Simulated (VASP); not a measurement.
A convergence study with VASP on Mg₂Sn (antifluorite): a few settings are varied, all else stays as given below, so the limit is that of these other settings. The cell's lengths are 1 % over those of the tabulated start and one atom is moved, so it is off equilibrium.

```xyz
3
Lattice="0.0000 3.4138 3.4138 3.4138 0.0000 3.4138 3.4138 3.4138 0.0000" Properties=species:S:1:pos:R:3 pbc="T T T"
Mg     1.7069     1.7069     1.7069
Mg     5.1207     5.1207     5.1207
Sn     0.0606     0.0000     0.0000
```

Level of theory: PBE GGA, VASP's PBE PAW potentials (set 64) (plane waves; VASP). The last row used: 550 eV cut-off, 4×4×4 Γ-centred mesh, Gaussian smearing of 0.050 eV, potentials Mg Sn_d.

| setting | E (eV/atom) | pressure (GPa) | electronic steps |
|---|---|---|---|
| ALGO = Normal, EDIFF = 1E-2 | -2.4150 | 0.84 | 8 |
| ALGO = Normal, EDIFF = 1E-3 | -2.4151 | -0.70 | 9 |
| ALGO = Normal, EDIFF = 1E-4 | -2.4151 | -0.36 | 10 |
| ALGO = Normal, EDIFF = 1E-5 | -2.4152 | -0.14 | 12 |
| ALGO = Normal, EDIFF = 1E-6 | -2.4152 | -0.14 | 12 |
| ALGO = Normal, EDIFF = 1E-7 | -2.4152 | -0.22 | 14 |
| ALGO = Normal, EDIFF = 1E-8 | -2.4152 | -0.22 | 15 |
| ALGO = Normal, EDIFF = 1E-9 | -2.4152 | -0.22 | 15 |
| ALGO = Fast, EDIFF = 1E-2 | -2.4148 | 0.07 | 8 |
| ALGO = Fast, EDIFF = 1E-3 | -2.4151 | -0.22 | 9 |
| ALGO = Fast, EDIFF = 1E-4 | -2.4151 | -0.48 | 10 |
| ALGO = Fast, EDIFF = 1E-5 | -2.4152 | -0.13 | 12 |
| ALGO = Fast, EDIFF = 1E-6 | -2.4152 | -0.25 | 14 |
| ALGO = Fast, EDIFF = 1E-7 | -2.4152 | -0.22 | 16 |
| ALGO = Fast, EDIFF = 1E-8 | -2.4152 | -0.22 | 19 |
| ALGO = Fast, EDIFF = 1E-9 | -2.4152 | -0.22 | 21 |
| ALGO = All, EDIFF = 1E-2 | -2.4147 | -0.34 | 10 |
| ALGO = All, EDIFF = 1E-3 | -2.4151 | 0.07 | 11 |
| ALGO = All, EDIFF = 1E-4 | -2.4151 | -0.28 | 13 |
| ALGO = All, EDIFF = 1E-5 | -2.4152 | -0.21 | 15 |
| ALGO = All, EDIFF = 1E-6 | -2.4152 | -0.20 | 17 |
| ALGO = All, EDIFF = 1E-7 | -2.4152 | -0.21 | 19 |
| ALGO = All, EDIFF = 1E-8 | -2.4152 | -0.22 | 26 |
| ALGO = All, EDIFF = 1E-9 | -2.4152 | -0.22 | 26 |

Left out are rungs that failed or repeat a setting and relaxations that didn't move; long series are thinned to 24 rows.

The compound is Mg2Sn in the antifluorite structure. The cell was not relaxed at this level, it is distorted from the ideal structure.
